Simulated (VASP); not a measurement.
# SnO (Romarchite) with rev-vdW-DF2: from relaxation to properties

What structure does SnO (Romarchite) take at this level, and what are its properties? The steps: relaxing cell and atoms (rev-vdW-DF2), second relaxation, density, ELF and potential (rev-vdW-DF2), bands along the symmetry lines (rev-vdW-DF2), density of states (rev-vdW-DF2), optical spectrum (rev-vdW-DF2), vibrations at Γ (rev-vdW-DF2) and band structure (rev-vdW-DF2), changed input. The start is a cell from a database of measured crystal structures.

Calculated with VASP 6.6.1; rev-vdW-DF2; plane waves and PAW (Sn_d, O).

Report form: the programs' logs are mostly left out.

## (1) The structure

Before any relaxation, the start is as follows. Symmetry: P4/nmm, No. 129, tetragonal system. The conventional cell has a = 3.799 Å, b = 3.799 Å, c = 4.841 Å, α = 90.00°, β = 90.00°, γ = 90.00°. Sn has 4 O at 2.22 Å nearest. Nearest to O lie 4 Sn at 2.22 Å. Farther neighbours and most contacts between anions are not listed.

Coordinates:

```
Sn O
1.0
     3.79860    0.00000    0.00000
     0.00000    3.79860    0.00000
     0.00000    0.00000    4.84080
Sn O
2 2
Direct
  0.50000 0.00000 0.23690
  0.00000 0.50000 0.76310
  0.00000 0.00000 0.00000
  0.50000 0.50000 0.00000
```

## (2) Relaxing cell and atoms (rev-vdW-DF2)

The start need not lie at this functional's minimum. ISIF = 3 frees volume, shape and positions, and EDIFFG sets the threshold on forces and stress at which the search stops. rev-vdW-DF2 revises the exchange of vdW-DF2 for solids. LUSE_VDW switches on a nonlocal correlation term for dispersion.

Input file INCAR:

```
SYSTEM = SnO
PREC = Accurate
ENCUT = 520
EDIFF = 1E-06
NELM = 100
ISMEAR = 0
SIGMA = 0.05
LREAL = .FALSE.
ALGO = Normal
GGA = MK
AGGAC = 0
LUSE_VDW = .TRUE.
PARAM1 = 0.1234
PARAM2 = 0.711357
ZAB_VDW = -1.8867
LASPH = .TRUE.
NBANDS = 26
LORBIT = 11
LWAVE = .FALSE.
LCHARG = .FALSE.
KPAR = 4
IBRION = 2
NSW = 60
ISIF = 3
EDIFFG = -0.01
```

Input file POSCAR:

```
SnO
1.0
    3.7986000000      0.0000000000      0.0000000000
    0.0000000000      3.7986000000      0.0000000000
    0.0000000000      0.0000000000      4.8408000000
Sn O
2 2
Direct
    0.5000000000      0.0000000000      0.2369000000
    0.0000000000      0.5000000000      0.7631000000
    0.0000000000      0.0000000000      0.0000000000
    0.5000000000      0.5000000000      0.0000000000
```

Input file KPOINTS:

```
Automatic mesh
0
Gamma
5 5 4
0 0 0
```

The projector-augmented-wave data sets are Sn_d and O (PBE family, release 64).

Run with:

```bash
mpirun -np 4 vasp_std
```

Wall time 2.4 min (4 MPI ranks of Intel Xeon 6975P-C (Granite Rapids), shared host); peak memory 1.4 GiB.

The gap is read on the k-mesh alone, so it is an upper bound where the band edges lie off the mesh. The PAW data sets were made with PBE, which is usual practice but a small mismatch for other functionals. The run keeps the 16 symmetry operations of its start, so it cannot find a distortion of lower symmetry.

The steps of the relaxation:

| step | energy less that of the first step (eV) | largest force (eV/Å) | pressure (GPa) | volume (Å³) |
| --- | --- | --- | --- | --- |
| 1 | 0.0000 | 0.5212 | 3.43 | 69.85 |
| 2 | 0.0014 | 0.6130 | -2.99 | 73.69 |
| 3 | -0.0259 | 0.0617 | 0.06 | 71.70 |
| 4 | -0.0259 | 0.0504 | 0.13 | 71.66 |
| 5 | -0.0265 | 0.0134 | 0.09 | 71.78 |
| 6 | -0.0267 | 0.0144 | 0.04 | 71.87 |
| 7 | -0.0267 | 0.0060 | -0.08 | 71.92 |
| 8 | -0.0267 | 0.0039 | 0.01 | 71.90 |

| conventional cell, symmetrised | before | after | change |
| --- | --- | --- | --- |
| a (Å) | 3.799 | 3.845 | +1.2 % |
| b (Å) | 3.799 | 3.845 | +1.2 % |
| c (Å) | 4.841 | 4.862 | +0.4 % |
| volume (Å³/atom) | 17.46 | 17.97 | +2.9 % |

The relaxed structure:

```xyz
4
Lattice="3.8453 0.0000 0.0000 0.0000 3.8453 0.0000 0.0000 0.0000 4.8624" Properties=species:S:1:pos:R:3 pbc="T T T"
Sn    1.9227    0.0000    1.1604
Sn    0.0000    1.9227    3.7020
O     0.0000    0.0000    0.0000
O     1.9227    1.9227    0.0000
```

A gap read on the k-mesh alone can miss the band edges.

This step gave:

```
electrons                       : 40
bands                           : 26
irreducible k-points            : 18
symmetry operations             : 16
free energy (TOTEN)             : -14.54 eV
Fermi energy                    : 6.822 eV
pressure                        : 0.008182 GPa
metallic                        : no
valence top at k                : 0, 0, 0
conduction bottom at k          : 0.4, 0.4, 0
least direct gap at k           : 0, 0, 0
SCF cycles over all ionic steps : 58
gap on the k-mesh               : 0.6554 eV
least direct gap on the k-mesh  : 2.120 eV
```

It ends with a largest force of 0.004 eV/Å and a pressure of 0.01 GPa. The volume lies +2.9 % from that of the database's start.

## (3) Second relaxation

The basis stayed that of the start cell while the cell moved. A rerun from the cell reached resets it; the error of the finite cutoff stays.

INCAR is that of step 2.

Input file POSCAR:

```
SnO
1.0
    3.8453305450      0.0000000000      0.0000000000
    0.0000000000      3.8453305450      0.0000000000
    0.0000000000      0.0000000000      4.8623809990
Sn O
2 2
Direct
    0.5000000000      0.0000000000      0.2386411685
    0.0000000000      0.5000000000      0.7613588315
    0.0000000000      0.0000000000      0.0000000000
    0.5000000000      0.5000000000      0.0000000000
```

KPOINTS is that of step 2.

Run with:

```bash
mpirun -np 4 vasp_std
```

Elapsed: 28 s, on 4 MPI ranks; peak memory 1.5 GiB; 1.8 min of CPU time.

Little changed from the start: no atom moved by 0.005 Å and no cell edge by 0.1 %.

Numbers from this step:

| Quantity | Value |
| --- | --- |
| Fermi energy | 6.817 eV |
| pressure | -0.01105 GPa |
| SCF cycles over all ionic steps | 14 |
| gap on the k-mesh | 0.6553 eV |

It ends with a largest force of 0.002 eV/Å and a pressure of -0.01 GPa. The volume moved by under 0.01 %: the run met its threshold at the first step.

## (4) Density, ELF and potential (rev-vdW-DF2)

The relaxed cell gets a fresh self-consistent run, on a basis set for its own volume, to fix the density and to check the remaining stress.

INCAR: that of step 3 with these lines changed.

```diff
@@ -19,7 +19,5 @@
 LWAVE = .FALSE.
-LCHARG = .FALSE.
-KPAR = 4
-IBRION = 2
-NSW = 60
-ISIF = 3
-EDIFFG = -0.01
+LCHARG = .TRUE.
+ISIF = 2
+LELF = .TRUE.
+LVHAR = .TRUE.
```

POSCAR is that of step 3.

KPOINTS is that of step 3.

Run with:

```bash
mpirun -np 4 vasp_std
```

It took 11 s on 4 MPI ranks; peak memory 0.91 GiB; 40 s of CPU time.

This step gave:

- SCF cycles: 14
- bands: 28
- Fermi energy: 6.850 eV
- pressure: -0.01570 GPa

Valence electrons inside each PAW sphere by angular momentum. Sphere charges, by row:

| atom | s (e) | p (e) | d (e) | tot (e) |
| --- | --- | --- | --- | --- |
| Sn1 | 1.257 | 0.774 | 10.07 | 12.1 |
| Sn2 | 1.257 | 0.774 | 10.07 | 12.1 |
| O3 | 1.571 | 3.422 | 0 | 4.992 |
| O4 | 1.571 | 3.422 | 0 | 4.992 |

ELF in the ac plane at fractional y = 0.000, with atoms of Sn and O within 0.2 Å of it. It is the smooth field of the valence electrons, not physical close to the nuclei.

Ten even steps from '0' (0.01) to '9' (0.83), each cell a mean:
```
78973100014898
99862000013799
87631000001468
44210000000134
11000000000001
00000112100000
00012467641000
00135889875200
00257777777410
01366666666520
01356544466420
01245322245321
32234115124322
76433201023247
99733311233489
89962333323799
58973122214897
```
Columns run along a (3.8 Å), rows up along c (4.9 Å). Atoms in or near the plane, at fractional coordinates: Sn at (0.50, 0.24), O at (0.00, 0.00).

Electrostatic potential energy in the ac plane at fractional y = 0.000, with atoms of Sn and O within 0.2 Å of it. With pseudopotentials it is smooth inside the atoms' cores, unlike the true potential.

Ten even steps from '0' (-91 eV) to '9' (3 eV), each cell a mean:
```
44899999999974
67999999999997
99999999999999
99999999999999
99999999999999
99999999999999
99999999999999
99999999999999
99999999999999
99999866789999
99997532368999
99985200036999
99985100026899
99985100036999
88997421257998
45898765689974
44799988899964
```
Columns run along a (3.8 Å; values clipped at the 3rd and 97th percentile), rows up along c (4.9 Å). Atoms in or near the plane, at fractional coordinates: Sn at (0.50, 0.24), O at (0.00, 0.00).

Valence density in the ac plane at fractional y = 0.000, with atoms of Sn and O within 0.2 Å of it. It is the smooth field of the valence electrons, not physical close to the nuclei.

Values in e/Å³, 17 rows by 14 columns, each cell a mean:
```
 6  4  2  1  0  0  0  0  0  0  0  1  2  5
 3  2  1  0  0  0  0  0  0  0  0  0  1  2
 1  1  0  0  0  0  0  0  0  0  0  0  0  1
 0  0  0  0  0  0  0  0  0  0  0  0  0  0
 0  0  0  0  0  0  0  0  0  0  0  0  0  0
 0  0  0  0  0  0  0  0  0  0  0  0  0  0
 0  0  0  0  0  0  0  0  0  0  0  0  0  0
 0  0  0  0  0  0  0  0  0  0  0  0  0  0
 0  0  0  0  0  0  0  0  0  0  0  0  0  0
 0  0  0  0  0  1  1  1  1  0  0  0  0  0
 0  0  0  0  1  2  3  4  3  1  0  0  0  0
 0  0  0  0  1  4  7  9  6  3  1  0  0  0
 0  0  0  0  2  5 10 12  9  4  1  0  0  0
 1  0  0  0  1  4  8  9  7  3  1  0  0  0
 2  1  1  0  1  2  4  5  4  1  1  1  1  1
 5  4  2  1  0  1  1  1  1  0  0  1  2  4
 8  5  2  1  0  0  0  0  0  0  0  1  3  6
```
Columns run along a (3.8 Å), rows up along c (4.9 Å). Atoms in or near the plane, at fractional coordinates: Sn at (0.50, 0.24), O at (0.00, 0.00).

In this run the pressure is -0.02 GPa, small enough to go on.

## (5) Bands along the symmetry lines (rev-vdW-DF2)

Levels along the symmetry lines show where the bands peak and cross; KPOINTS_OPT computes them in the converged potential.

INCAR: that of step 4 with these lines changed.

```diff
@@ -16,8 +16,6 @@
 LASPH = .TRUE.
-NBANDS = 26
+NBANDS = 34
 LORBIT = 11
 LWAVE = .FALSE.
-LCHARG = .TRUE.
-ISIF = 2
-LELF = .TRUE.
-LVHAR = .TRUE.
+LCHARG = .FALSE.
+KPAR = 4
```

POSCAR is that of step 4.

KPOINTS is that of step 4.

Input file KPOINTS_OPT:

```
Line mode
16
Line-mode
Reciprocal
  0.00000000   0.00000000   0.00000000 GAMMA
  0.00000000   0.50000000   0.00000000 X

  0.00000000   0.50000000   0.00000000 X
  0.50000000   0.50000000   0.00000000 M

  0.50000000   0.50000000   0.00000000 M
  0.00000000   0.00000000   0.00000000 GAMMA

  0.00000000   0.00000000   0.00000000 GAMMA
  0.00000000   0.00000000   0.50000000 Z

  0.00000000   0.00000000   0.50000000 Z
  0.00000000   0.50000000   0.50000000 R

  0.00000000   0.50000000   0.50000000 R
  0.50000000   0.50000000   0.50000000 A

  0.50000000   0.50000000   0.50000000 A
  0.00000000   0.00000000   0.50000000 Z

  0.00000000   0.50000000   0.00000000 X
  0.00000000   0.50000000   0.50000000 R

  0.50000000   0.50000000   0.00000000 M
  0.50000000   0.50000000   0.50000000 A
```

Run with:

```bash
mpirun -np 4 vasp_std
```

Wall time 44 s (4 MPI ranks); peak memory 1.6 GiB; 2.9 min of CPU time.

Spin-orbit coupling is off here; with elements this heavy it splits and shifts levels by tenths of an eV or more.

Numbers from this step:

| Quantity | Value |
| --- | --- |
| SCF cycles | 13 |
| bands | 34 |
| Fermi energy | 6.870 eV |
| pressure | -0.01923 GPa |
| least gap on mesh and path | 0.2328 eV |
| least direct gap on mesh and path | 2.059 eV |
| valence top at k | 0.06667, 0.06667, 0 |
| conduction bottom at k | 0.5, 0.5, 0 |
| least direct gap at k | 0, 0, 0.1333 |

Electronic bands along the path, in eV, zero at the valence-band top; v1 is the highest filled band, c1 the lowest empty one:

| point | v4 | v3 | v2 | v1 | c1 | c2 | c3 | c4 |
| --- | --- | --- | --- | --- | --- | --- | --- | --- |
| Γ | -3.22 | -2.94 | -2.94 | -0.01 | 2.11 | 4.43 | 4.67 | 4.67 |
| 0.47 of the way | -3.80 | -3.38 | -3.28 | -0.34 | 2.90 | 3.33 | 4.86 | 4.99 |
| X | -4.55 | -4.55 | -2.53 | -2.53 | 3.21 | 3.21 | 5.84 | 5.84 |
| 0.47 of the way | -3.40 | -3.40 | -2.28 | -2.28 | 2.10 | 2.10 | 4.88 | 4.88 |
| M | -2.29 | -2.29 | -1.83 | -1.83 | 0.23 | 0.23 | 4.57 | 4.57 |
| 0.47 of the way | -4.22 | -3.80 | -2.53 | -0.77 | 1.85 | 2.98 | 4.23 | 4.71 |
| Γ | -3.22 | -2.94 | -2.94 | -0.01 | 2.11 | 4.43 | 4.67 | 4.67 |
| 0.47 of the way | -3.25 | -2.94 | -2.94 | -0.51 | 1.72 | 3.64 | 3.64 | 4.30 |
| Z | -3.16 | -2.95 | -2.95 | -2.00 | 1.71 | 3.00 | 3.00 | 3.66 |
| 0.53 of the way | -3.88 | -3.51 | -1.85 | -1.48 | 1.47 | 2.98 | 3.72 | 5.95 |
| R | -4.51 | -4.51 | -1.61 | -1.61 | 2.64 | 2.64 | 5.38 | 5.38 |
| 0.47 of the way | -3.18 | -3.18 | -1.95 | -1.95 | 2.85 | 2.85 | 3.86 | 3.86 |
| A | -2.60 | -2.60 | -2.29 | -2.29 | 2.49 | 2.49 | 4.07 | 4.07 |
| 0.47 of the way | -4.10 | -2.53 | -1.92 | -1.88 | 1.85 | 2.74 | 3.75 | 5.34 |
| Z | -3.16 | -2.95 | -2.95 | -2.00 | 1.71 | 3.00 | 3.00 | 3.66 |
| jump to X | -4.55 | -4.55 | -2.53 | -2.53 | 3.21 | 3.21 | 5.84 | 5.84 |
| 0.47 of the way | -4.54 | -4.54 | -2.08 | -2.08 | 2.94 | 2.94 | 5.62 | 5.62 |
| R | -4.51 | -4.51 | -1.61 | -1.61 | 2.64 | 2.64 | 5.38 | 5.38 |
| jump to M | -2.29 | -2.29 | -1.83 | -1.83 | 0.23 | 0.23 | 4.57 | 4.57 |
| 0.47 of the way | -2.29 | -2.29 | -2.20 | -2.20 | 0.98 | 0.98 | 5.10 | 5.10 |
| A | -2.60 | -2.60 | -2.29 | -2.29 | 2.49 | 2.49 | 4.07 | 4.07 |

Of the projections kept (Sn, O), the largest for each band there; the rest of the weight can lie on other orbitals:

| point | v4 | v3 | v2 | v1 | c1 | c2 | c3 | c4 |
| --- | --- | --- | --- | --- | --- | --- | --- | --- |
| Γ | O 0.92 | O 0.89 | O 0.89 | Sn 0.57 | Sn 0.79 | Sn 0.93 | Sn 0.72 | Sn 0.72 |
| X | O 0.79 | O 0.79 | Sn 0.55 | Sn 0.55 | Sn 0.62 | Sn 0.62 | Sn 0.81 | Sn 0.81 |
| M | O 0.96 | O 0.96 | Sn 0.73 | Sn 0.73 | Sn 0.86 | Sn 0.86 | Sn 0.92 | Sn 0.92 |
| Γ | O 0.92 | O 0.89 | O 0.89 | Sn 0.57 | Sn 0.79 | Sn 0.93 | Sn 0.72 | Sn 0.72 |
| Z | Sn 0.82 | O 0.88 | O 0.88 | O 0.70 | Sn 0.91 | Sn 0.93 | Sn 0.93 | Sn 0.89 |
| R | O 0.80 | O 0.80 | O 0.58 | O 0.58 | O 0.51 | O 0.51 | Sn 0.88 | Sn 0.88 |

The path lowers the gap by 0.42 eV against the mesh alone, so a band edge lies off the mesh.

## (6) Density of states (rev-vdW-DF2)

A density of states needs more k-points than a total energy; ISMEAR = -5 takes tetrahedra, and LORBIT projects the states on the PAW spheres. The mesh is finer than in the run before.

INCAR: that of step 5 with these lines changed.

```diff
@@ -5,3 +5,3 @@
 NELM = 100
-ISMEAR = 0
+ISMEAR = -5
 SIGMA = 0.05
@@ -21 +21,2 @@
 KPAR = 4
+NEDOS = 2001
```

POSCAR is that of step 5.

Input file KPOINTS:

```
Automatic mesh
0
Gamma
8 8 6
0 0 0
```

Run with:

```bash
mpirun -np 4 vasp_std
```

The job ended after 35 s (4 MPI ranks; peak memory 1.8 GiB; 2.2 min of CPU time).

Numbers from this step:

| Quantity | Value |
| --- | --- |
| irreducible k-points | 60 |
| Fermi energy | 6.585 eV |
| pressure | -0.04964 GPa |
| valence top at k | 0, 0, 0 |
| least direct gap at k | 0.5, 0.5, 0 |
| gap on the k-mesh | 0.2419 eV |
| least direct gap on the k-mesh | 2.062 eV |

The density of states has structure finer than the step of the table below, so its rows give means over 1 eV, whole bins alone (the curve runs from -12.0 to 7.29 eV). Peaks (eV: height): total -5.7: 3.53, -5.0: 3.50, -2.5: 3.24, 6.2: 3.60; O p -5.7: 1.57, -5.0: 1.71, -3.5: 1.54, -3.0: 1.83; Sn p 2.6: 0.619, 3.3: 0.663, 5.1: 1.08, 6.2: 1.60; Sn s -8.3: 1.12, -2.1: 0.470, 3.3: 0.378; Sn d 2.6: 0.0919, 4.8: 0.0914, 6.2: 0.101, 6.9: 0.101.

States under -12.0 eV and over 7.3 eV are left out. The density of states by energy, zero at the valence-band top; means over each step; values in states/eV/cell:

| energy (eV) | total | O p | Sn p | Sn s | Sn d | O s |
| --- | --- | --- | --- | --- | --- | --- |
| -10 | 0 | 0 | 0 | 0 | 0 | 0 |
| -9 | 0.343 | 0.0846 | 0.00750 | 0.137 | 0.00264 | 0.00144 |
| -8 | 2.21 | 0.558 | 0.0379 | 0.904 | 0.0161 | 0.0350 |
| -7 | 0.965 | 0.242 | 0.0338 | 0.349 | 0.00827 | 0.0484 |
| -6 | 1.88 | 0.779 | 0.241 | 0.151 | 0.0412 | 0.0294 |
| -5 | 2.55 | 1.22 | 0.319 | 0.0989 | 0.0509 | 0.0268 |
| -4 | 2.14 | 1.22 | 0.196 | 0.0289 | 0.0637 | 0.0166 |
| -3 | 2.62 | 1.52 | 0.213 | 0.107 | 0.0611 | 0.0137 |
| -2 | 2.31 | 0.880 | 0.293 | 0.377 | 0.0346 | 0.00554 |
| -1 | 0.811 | 0.255 | 0.0964 | 0.210 | 0.0131 | 0.00513 |
| 0 | 0.176 | 0.0584 | 0.0110 | 0.0580 | 0.00419 | 0.00105 |
| 1 | 0.223 | 0.0169 | 0.0616 | 0.00950 | 0.00953 | 0.00875 |
| 2 | 1.77 | 0.233 | 0.448 | 0.133 | 0.0594 | 0.0705 |
| 3 | 2.22 | 0.363 | 0.536 | 0.287 | 0.0756 | 0.0407 |
| 4 | 1.29 | 0.197 | 0.379 | 0.0748 | 0.0526 | 0.0229 |
| 5 | 2.10 | 0.253 | 0.764 | 0.0857 | 0.0751 | 0.0387 |
| 6 | 2.36 | 0.341 | 1.02 | 0.0366 | 0.0696 | 0.0328 |

The gap on this mesh is 0.24 eV. In the top eV of the valence band the largest shares in the PAW spheres are O p 33 %, Sn s 30 % and Sn p 9 %; in the lowest eV of the conduction band, Sn p 28 % and O p 6 %. The rest lies in smaller channels or between the spheres.

## (7) Optical spectrum (rev-vdW-DF2)

LOPTICS sums transitions from filled to empty bands. NBANDS is raised for it.

INCAR: that of step 6 with these lines changed.

```diff
@@ -5,3 +5,3 @@
 NELM = 100
-ISMEAR = -5
+ISMEAR = 0
 SIGMA = 0.05
@@ -16,3 +16,3 @@
 LASPH = .TRUE.
-NBANDS = 34
+NBANDS = 52
 LORBIT = 11
@@ -21,2 +21,4 @@
 KPAR = 4
-NEDOS = 2001
+LOPTICS = .TRUE.
+NEDOS = 1500
+CSHIFT = 0.1
```

POSCAR is that of step 6.

KPOINTS is that of step 6.

Run with:

```bash
mpirun -np 4 vasp_std
```

Wall time 45 s (4 MPI ranks); peak memory 2.2 GiB.

These are independent-particle spectra without excitons or local fields, and fine structure depends on the mesh and on CSHIFT.

Numbers from this step:

- bands: 52
- Fermi energy: 6.704 eV
- pressure: -0.01990 GPa
- gap on the k-mesh: 0.2422 eV

The imaginary dielectric function has structure finer than the step of the table below, so its rows give means over 1 eV, whole bins alone (the curve runs from 0 to 25.0 eV). Peaks (eV: height): xx 3.1: 16.9, 4.2: 12.0; zz 2.9: 6.64, 4.4: 13.9, 5.5: 6.50, 6.9: 7.52.

Imaginary dielectric function against photon energy; means over each step:

| photon energy (eV) | xx | zz |
| --- | --- | --- |
| 1 | 0.150 | 0.0930 |
| 2 | 1.81 | 1.10 |
| 3 | 11.4 | 4.80 |
| 4 | 9.71 | 9.69 |
| 5 | 7.21 | 8.02 |
| 6 | 3.89 | 4.84 |
| 7 | 3.86 | 5.02 |
| 8 | 4.05 | 2.58 |
| 9 | 2.77 | 2.33 |
| 10 | 2.52 | 2.13 |
| 11 | 1.75 | 2.52 |
| 12 | 1.07 | 1.57 |
| 13 | 0.790 | 0.804 |
| 14 | 0.918 | 0.889 |
| 15 | 1.33 | 0.910 |
| 16 | 1.14 | 0.772 |
| 17 | 0.741 | 0.584 |
| 18 | 0.711 | 0.457 |
| 19 | 0.606 | 0.418 |
| 20 | 0.493 | 0.524 |
| 21 | 0.414 | 0.539 |
| 22 | 0.297 | 0.393 |
| 23 | 0.327 | 0.459 |
| 24 | 0.356 | 0.489 |

The real dielectric function by photon energy:

| photon energy (eV) | xx | zz |
| --- | --- | --- |
| 0.0 | 8.53 | 7.09 |
| 0.5 | 8.67 | 7.17 |
| 1.0 | 9.13 | 7.47 |
| 1.5 | 10.2 | 8.10 |
| 2.0 | 12.5 | 9.54 |
| 2.5 | 14.6 | 10.2 |
| 3.0 | 12.3 | 7.71 |
| 3.5 | 3.01 | 9.69 |
| 4.0 | 5.90 | 7.49 |
| 4.5 | -1.11 | 2.75 |
| 5.0 | -1.05 | -1.41 |
| 5.5 | -1.76 | 0.741 |
| 6.0 | -0.168 | 1.41 |
| 6.5 | 0.386 | 0.961 |
| 7.0 | 0.670 | -2.44 |
| 7.5 | 0.430 | -1.21 |
| 8.0 | -0.494 | -0.745 |
| 8.5 | -0.841 | 0.0609 |
| 9.0 | -0.790 | -0.355 |
| 9.5 | -0.267 | 0.0267 |
| 10.0 | -0.604 | 0.545 |
| 10.5 | -0.676 | 0.141 |
| 11.0 | -0.870 | 0.0564 |
| 11.5 | -0.629 | -1.00 |
| 12.0 | -0.184 | -0.406 |
| 12.5 | -0.258 | -0.706 |
| 13.0 | 0.210 | -0.217 |
| 13.5 | 0.344 | 0.0268 |
| 14.0 | 0.589 | 0.389 |
| 14.5 | 0.535 | 0.121 |
| 15.0 | 0.774 | 0.0778 |
| 15.5 | -0.0678 | 0.238 |
| 16.0 | 0.105 | 0.244 |
| 16.5 | -0.0124 | 0.196 |
| 17.0 | 0.197 | 0.163 |
| 17.5 | 0.272 | 0.403 |
| 18.0 | 0.290 | 0.333 |
| 18.5 | 0.188 | 0.475 |
| 19.0 | 0.274 | 0.671 |
| 19.5 | 0.236 | 0.582 |
| 20.0 | 0.344 | 0.641 |
| 20.5 | 0.345 | 0.698 |
| 21.0 | 0.298 | 0.521 |
| 21.5 | 0.354 | 0.516 |
| 22.0 | 0.436 | 0.641 |
| 22.5 | 0.511 | 0.677 |
| 23.0 | 0.620 | 0.769 |
| 23.5 | 0.554 | 0.681 |
| 24.0 | 0.573 | 0.652 |
| 24.5 | 0.575 | 0.646 |

The mean of ε2 over directions passes 5 % of its top at 1.87 eV, against a least direct gap of 2.06 eV on this mesh; what lies under the gap is the tail of the broadening by CSHIFT. The indirect gap (0.23 eV in the band run) doesn't show, since phonons are left out.

(Continued in part 2 of 2.)

[Lines on the potential files, build, host, timing and source positions are cut from VASP's logs without a mark.]

[Logs are printed without paths, hosts, clocks, repeated set-up lines and the standing remarks that a program may print on its own settings, such as how far it seeks lower states.]

[Hosts, paths, dates, database ids (printed as entryN), source tags and the programs' standing remarks are cut or masked in the printed files.]

[A measured line is paired with the nearest computed mode of its activity, which favours agreement.]

[In band tables of VASP the shares of atoms and orbitals are scaled to a sum of 1 inside the atoms' spheres.]
